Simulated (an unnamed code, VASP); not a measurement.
## ZrSeS in VASP and in the unnamed code

```
Zr S Se
1.0
     3.70153    0.00000    0.00000
    -1.85077    3.20562    0.00000
     0.00000    0.00000   32.00000
Zr S Se
1 1 1
Cartesian
  0.0000 0.0000 16.0822
  0.0000 2.1371 17.4829
  1.8508 1.0685 14.4349
```

The cell was built by a generator and needn't be a form met in nature.

Alike in both runs: functional PBE; dispersion D3(BJ); k mesh 9 × 9 × 1; occupations gaussian, width 0.02 eV; no spin polarisation.

The unnamed code relaxed the structure, and its values are those at the end. VASP's run is a single point on that final structure, the one shown.

```csv
,VASP,unnamed code
version,VASP 6.6.1,unnamed code
potentials or method,"VASP PAW PBE potentials, release 64 (Zr_sv, S, Se)","scalar-relativistic, plane waves, PAW"
plane-wave cutoff (eV),520,420
valence electrons in the cell,24,34
```

VASP gave:

```
gap on the k mesh at the Fermi level (eV) : 0.64
least direct gap on the mesh (eV)         : 1.24
rms of the force components (eV/Å)        : 0.007
```

**Question.** What did the unnamed code give for the same quantities?

**Answer.** gap on the k mesh at the Fermi level (eV): 0.65; least direct gap on the mesh (eV): 1.24; rms of the force components (eV/Å): 0.001.

The two sets of potentials don't hold the same shells in valence.

A hybrid or GW would open this gap; PBE tends to underestimate it.
